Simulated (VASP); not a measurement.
Level of theory: PBE GGA with D3 dispersion (Becke-Johnson damping), VASP's PBE PAW potentials (set 64) (plane waves; VASP). For the first row: Settings: 520 eV cut-off, 12×12×12 Γ-centred mesh, first-order Methfessel-Paxton smearing of 0.10 eV, potentials Zn Cu.

```tsv
system	energy (eV/atom)
CuZn (CsCl type)	-3.0134
Zn atom	-0.0113
Cu atom	-0.2428
```

Atoms are spin-polarised in a large box without symmetry, with the spin fixed by Hund's rule, and may not be in the lowest state of each functional; no zero-point energy is added.

Problem. What is the cohesive energy per atom of CuZn?

Solution. The references average (1×(-0.0113) + 1×(-0.2428))/2 = -0.1270 eV, so the cohesive energy is -0.1270 − (-3.0134) = 2.886 eV/atom.
